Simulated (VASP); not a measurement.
# KLiAlPO5 in VASP: single point with PBE

Aim: the single point of KLiAlPO5 with PBE.

Program: VASP 6.6.1. These are calculated values, not measurements. Logs are shortened: lines on timing, memory, paths and dates and some standing lists are left out, and cuts for length are marked.

**1. The cell of the first run**

The cell holds a disordered packing, 36 atoms: a = 9.478 Å, b = 7.562 Å, c = 7.440 Å, α = 96.19°, β = 78.67°, γ = 93.72°.

**2. Single point, PBE**

INCAR

```
SYSTEM = KLiAlPO5
PREC = Accurate ; ENCUT = 520
EDIFF = 1E-7 ; ISMEAR = -1
SIGMA = 0.05 ; LREAL = Auto
LASPH = .TRUE. ; NELM = 80
ALGO = Normal ; ISIF = 2
LWAVE = .FALSE. ; LCHARG = .FALSE.
GGA = PE ; ISYM = 0
NBANDS = 124
```

KPOINTS

```
regular mesh
0
G
  2 2 2
  0 0 0
```

POSCAR

```
KLiAlPO5
1.0
    9.4388132975     -0.2552128505      0.8174719583
   -0.2552128505      7.5479011831     -0.3925578786
    0.8174719583     -0.3925578786      7.3845443096
P Al K Li O
4 4 4 4 20
Direct
    0.1931496265      0.8949297323      0.8008997188
    0.9611290614      0.1934438971      0.3832906790
    0.3523975402      0.4029395506      0.7295535917
    0.5894506049      0.5868274350      0.1237513155
    0.5070726375      0.7867770396      0.8047315353
    0.1810751799      0.2496606487      1.0542700406
    0.4922685146      0.1706151435      0.1265847184
    0.2726423566      0.1218758075      0.4308956260
    0.1620279800      0.5904036677      0.4360038491
    0.8351436646      0.9352299892     -0.0374243320
    0.9327855472      0.4612038490      0.9009961084
    0.6794195565      0.4615789734      0.4940880801
    0.4583220568      0.8446960227      0.4615128671
    0.5854856937      0.0921400428      0.7153873737
    0.7307747309      0.8720112800      0.3855908121
    0.4019951402      0.8582419346      0.1414094137
    0.0861886803      0.0736094263      0.4042057540
    0.5979176006      0.6343571226      0.9212726689
    0.4494495560      1.0460308207      0.3262801023
    0.2698808378      0.3271504518      0.5730466322
    0.2655781725      0.9407737020      0.6014828075
    0.7244033068      0.6697528554      0.1936377270
    0.3130382027      0.8486613829      0.9046595037
    0.3083147321      0.2274207421      0.1849257005
    0.8383949406      0.0754165666      0.3232082162
    0.5559258038     -0.0010114601     -0.0433678507
    0.4479747451      0.6549882305      0.2439487245
    0.2335644929      0.4241415759      0.9107317378
    1.0248050937      0.3154909137      0.2169844589
    0.4679066745      0.2797050028      0.7488631689
    0.9154416072      0.3218589998      0.5557680202
    0.6050753213      0.8587026012      0.6011984989
    0.0743065380      0.7511296066      0.7917297930
    0.5990795319      0.3772711262      0.1216769473
    0.4170846575      0.5870241048      0.6776293672
    0.1226996133      0.0669952145      0.9127726239
```

Potentials or basis: VASP PAW PBE potentials, release 64 (P, Al, K_sv, Li_sv, O).

The run is started by

```
$ cat potpaw_PBE.64/P/POTCAR potpaw_PBE.64/Al/POTCAR potpaw_PBE.64/K_sv/POTCAR potpaw_PBE.64/Li_sv/POTCAR potpaw_PBE.64/O/POTCAR > POTCAR
$ mpirun -np 1 vasp_std > vasp.out
```

OUTCAR:

```text
SYSTEM = KLiAlPO5
   PREC = Accurate
   ENCUT = 520
   EDIFF = 1E-7
   ISMEAR = -1
   LREAL = Auto
   LASPH = .TRUE.
   NELM = 80
   ISIF = 2
   GGA = PE
   ISYM = 0

 ion  position               nearest neighbor table
   1  0.193  0.895  0.801-  33 1.52  23 1.57  21 1.57  36 1.58   6 3.10   5 3.14
   2  0.961  0.193  0.383-  25 1.53  31 1.53  17 1.58  29 1.62   6 2.94   8 3.13  12 3.38
   3  0.352  0.403  0.730-  30 1.52  35 1.54  20 1.57  28 1.58   6 2.94   8 3.08  12 3.28
   4  0.589  0.587  0.124-  27 1.54  22 1.54  18 1.57  34 1.59  16 2.78  12 3.29
   5  0.507  0.787  0.805-  32 1.74  18 1.86  23 1.91  35 1.94  26 1.95  14 2.50  16 2.52  13 2.77
                             1 3.14  12 3.45
   6  0.181  0.250  0.054-  24 1.72  36 1.77  28 1.77  29 1.78   2 2.94   3 2.94   1 3.10   7 3.20
                             8 3.34  11 3.37
   7  0.492  0.171  0.127-  26 1.76  24 1.78  34 1.81  19 1.81  16 2.47   8 2.80   6 3.20
   8  0.273  0.122  0.431-  20 1.78  19 1.81  17 1.83  21 1.95  24 2.03   7 2.80  13 2.88  16 2.91
                             3 3.08   2 3.13   6 3.34
   9  0.162  0.590  0.436-  20 2.68  33 2.78  27 2.84
  10  0.835  0.935  0.963-  26 2.73  33 2.75  25 2.78  22 2.80  36 2.81  15 3.19  11 3.72
  11  0.933  0.461  0.901-  33 2.62  31 2.70   6 3.37  10 3.72
  12  0.679  0.462  0.494-  31 2.67  35 2.76  22 2.82  30 2.87   3 3.28   4 3.29   2 3.38   5 3.45

  13  0.458  0.845  0.462-  32 1.88  19 1.93  21 2.05  27 2.06  15 2.53  16 2.55   5 2.77   8 2.88

  14  0.585  0.092  0.715-  30 1.83  32 1.88  26 1.96   5 2.50
  15  0.731  0.872  0.386-  32 1.81  25 1.84  22 1.98  13 2.53  10 3.19
  16  0.402  0.858  0.141-  27 1.90  19 1.96  23 2.09  26 2.12   7 2.47   5 2.52  13 2.55   4 2.78
                             8 2.91
  17  0.086  0.074  0.404-   2 1.58   8 1.83
  18  0.598  0.634  0.921-   4 1.57   5 1.86
  19  0.449  0.046  0.326-   8 1.81   7 1.81  13 1.93  16 1.96
  20  0.270  0.327  0.573-   3 1.57   8 1.78   9 2.68
  21  0.266  0.941  0.601-   1 1.57   8 1.95  13 2.05
  22  0.724  0.670  0.194-   4 1.54  15 1.98  10 2.80  12 2.82
  23  0.313  0.849  0.905-   1 1.57   5 1.91  16 2.09
  24  0.308  0.227  0.185-   6 1.72   7 1.78   8 2.03
  25  0.838  0.075  0.323-   2 1.53  15 1.84  10 2.78
  26  0.556  0.999  0.957-   7 1.76   5 1.95  14 1.96  16 2.12  10 2.73
  27  0.448  0.655  0.244-   4 1.54  16 1.90  13 2.06   9 2.84
  28  0.234  0.424  0.911-   3 1.58   6 1.77
  29  0.025  0.315  0.217-   2 1.62   6 1.78
  30  0.468  0.280  0.749-   3 1.52  14 1.83  12 2.87
  31  0.915  0.322  0.556-   2 1.53  12 2.67  11 2.70
  32  0.605  0.859  0.601-   5 1.74  15 1.81  14 1.88  13 1.88
  33  0.074  0.751  0.792-   1 1.52  11 2.62  10 2.75   9 2.78
  34  0.599  0.377  0.122-   4 1.59   7 1.81
  35  0.417  0.587  0.678-   3 1.54   5 1.94  12 2.76
  36  0.123  0.067  0.913-   1 1.58   6 1.77  10 2.81

IMPORTANT INFORMATION: All symmetrisations will be switched off!
NOSYMM: (Re-)initialisation of all symmetry stuff for point group C_1.

----------------------------------------------------------------------------------------

                                     Primitive cell
[... 158 lines left out ...]
   EFERMI_NEDOS =   21; number of points for ismear=-14 and -15
   IALGO  =     38    algorithm
   IMIX   =      4    mixing-type and parameters
     AMIX     =   0.40;   BMIX     =  1.00
     AMIX_MAG =   1.60;   BMIX_MAG =  1.00
  volume/ion in A,a.u.               =      14.42        97.34
  Fermi-wavevector in a.u.,A,eV,Ry     =   1.191105  2.250862 19.303013  1.418731
  Thomas-Fermi vector in A             =   2.327174
   LORBIT       =      0    0 simple, 1 ext, 2 COOP (PROOUT), +10 PAW based schemes
   GGA     = PE    functional components
   LHFCALC =     F    Hartree Fock is set to
   AEXX    =    0.0000 exact exchange contribution
   IVDW    =     0    specifies the selected vdW correction
   LEPSILON=     F    determine dielectric tensor
   LRPA    =     F    only Hartree local field effects (RPA)
 non-spin polarized calculation
  energy-cutoff  :      520.00
  volume of cell :      519.28
 maximum number of plane-waves:     14012
   NGX = 35   NGY = 29   NGZ = 27

 number of electron     199.9999995 magnetization

 Free energy of the ion-electron system (eV)
  ---------------------------------------------------
  ext. energy  EPLUGINS =         0.00000000
  ---------------------------------------------------
  free energy    TOTEN  =      -235.35639593 eV

  energy without entropy =     -235.35639593  energy(sigma->0) =     -235.35639593

 E-fermi :   2.0062     XC(G=0):  -8.5816

 val. band max:        0.7872915152   @ k =   0.5000   0.5000   0.5000
 cond. band min:       4.8366580183   @ k =   0.0000   0.0000   0.0000
 fundamental gap:      4.0493665031
 Fermi energy:         2.0062357746

 k-point     1 :       0.0000    0.0000    0.0000
  band No.  band energies     occupation
      1     -42.8407      2.00000
      2     -41.9136      2.00000
      3     -41.7290      2.00000
      4     -41.6477      2.00000
      5     -27.5782      2.00000
      6     -27.4199      2.00000
[... 909 lines left out ...]
    111       8.4102      0.00000
    112       8.5086      0.00000
 [bands above 112 left out]

------------------------ aborting loop because EDIFF is reached ----------------------------------------

  FORCE on cell =-STRESS in cart. coord.  units (eV):
  Direction    XX          YY          ZZ          XY          YZ          ZX
  --------------------------------------------------------------------------------------
  -------------------------------------------------------------------------------------
  Total        0.0726429     -0.6594190     -0.4111884      0.0538013     -0.0341641      0.3191241
  in kB        0.2241299     -2.0345475     -1.2686659      0.1659966     -0.1054086      0.9846140
  external PRESSURE =      -1.0263612 kB  Pullay stress =       0.0000000 kB

 VOLUME and BASIS-vectors are now :
 -----------------------------------------------------------------------------
  energy-cutoff  :      520.00
  volume of cell :      519.28
      direct lattice vectors                 reciprocal lattice vectors
     9.438813297 -0.255212850  0.817471958     0.107039317  0.003011316 -0.011689215
    -0.255212850  7.547901183 -0.392557879     0.003011316  0.132939189  0.006733612
     0.817471958 -0.392557879  7.384544310    -0.011689215  0.006733612  0.137069925

 POSITION                                       TOTAL-FORCE (eV/Angst)
 -----------------------------------------------------------------------------------
      2.24942      6.39115      5.72086        -0.047281      0.001899     -0.001229
      9.33588      1.06434      3.54019        -0.036052      0.007470     -0.000676
      3.81977      2.66502      5.51732        -0.006869      0.029454     -0.029327
      5.51511      4.23030      1.16534         0.018744     -0.030119      0.001326
      5.24321      5.49320      6.04824         0.003671     -0.022161      0.018301
      1.68978      1.81690      0.45078        -0.024009      0.015566     -0.005559
[... 28 lines left out ...]
      4.34091      4.05835      5.11450        -0.032521     -0.052425      0.039637
      1.88721      0.11604      6.81441         0.065378     -0.041435     -0.024781
 -----------------------------------------------------------------------------------
    total drift:                                0.021518     -0.002922     -0.006976

  FREE ENERGIE OF THE ION-ELECTRON SYSTEM (eV)
  ---------------------------------------------------
  free  energy   TOTEN  =      -235.3563959298 eV

  energy  without entropy=     -235.3563959297  energy(sigma->0) =     -235.35639593
```

OSZICAR:

```text
N       E                     dE             d eps       ncg     rms          rms(c)
DAV:   1     0.171355187552E+04    0.17136E+04   -0.99300E+04  1984   0.155E+03
DAV:   2    -0.892170714333E+02   -0.18028E+04   -0.17381E+04  2432   0.404E+02
DAV:   3    -0.260034428802E+03   -0.17082E+03   -0.16991E+03  2456   0.131E+02
[... 13 lines left out ...]
DAV:  17    -0.235356395097E+03    0.23810E-05   -0.57512E-05  2696   0.290E-02    0.125E-02
DAV:  18    -0.235356395568E+03   -0.47084E-06   -0.16948E-05  2536   0.131E-02    0.700E-03
DAV:  19    -0.235356395711E+03   -0.14289E-06   -0.18015E-06  2424   0.475E-03    0.458E-03
DAV:  20    -0.235356395918E+03   -0.20724E-06   -0.17056E-06  2136   0.426E-03    0.120E-03
DAV:  21    -0.235356395930E+03   -0.11716E-07   -0.23775E-07  1784   0.197E-03
   1 F= -.23535640E+03 E0= -.23535640E+03  d E =-.440962E-10
```

It took 10 min on 1 thread of Intel Xeon 6975P-C (Granite Rapids), shared host; peak memory 0.7 GiB.

Results:

```yaml
Free_energy: -235.3564 eV
Largest_force: 0.081 eV/Å
Band_gap_on_the_k_mesh: 4.05 eV (least direct gap 4.08 eV)
```

Forces on the atoms (eV/Å):
```
P   -0.047  0.002 -0.001
P   -0.036  0.007 -0.001
P   -0.007  0.029 -0.029
P    0.019 -0.030  0.001
Al   0.004 -0.022  0.018
Al  -0.024  0.016 -0.006
Al   0.040  0.019 -0.001
Al  -0.013 -0.006  0.014
K   -0.006  0.008 -0.016
K   -0.004  0.006  0.002
K   -0.011 -0.010  0.009
K    0.007  0.002  0.000
Li  -0.015 -0.013 -0.012
Li   0.021  0.022 -0.006
Li   0.012 -0.006 -0.015
Li  -0.022  0.000 -0.013
O   -0.019  0.040 -0.018
O   -0.012 -0.005  0.037
O    0.009  0.010  0.006
O    0.050 -0.001  0.059
O   -0.012  0.008  0.061
O   -0.040 -0.019 -0.018
O   -0.031  0.016 -0.030
O    0.007 -0.009 -0.003
O    0.055  0.041  0.010
O   -0.019 -0.016 -0.011
O    0.046 -0.033 -0.017
O    0.043 -0.013 -0.050
O   -0.004 -0.048  0.039
O   -0.064  0.035  0.006
O    0.019 -0.037 -0.037
O    0.005 -0.006  0.010
O    0.050  0.038  0.005
O   -0.036  0.067 -0.008
O   -0.033 -0.052  0.040
O    0.065 -0.041 -0.025
```

Caveat: the k points lie up to 0.43 Å⁻¹ apart; the cutoff is under 1.25 times the usual one of these potentials, so pressure, stress and relaxed cells hold a basis-set (Pulay) error.
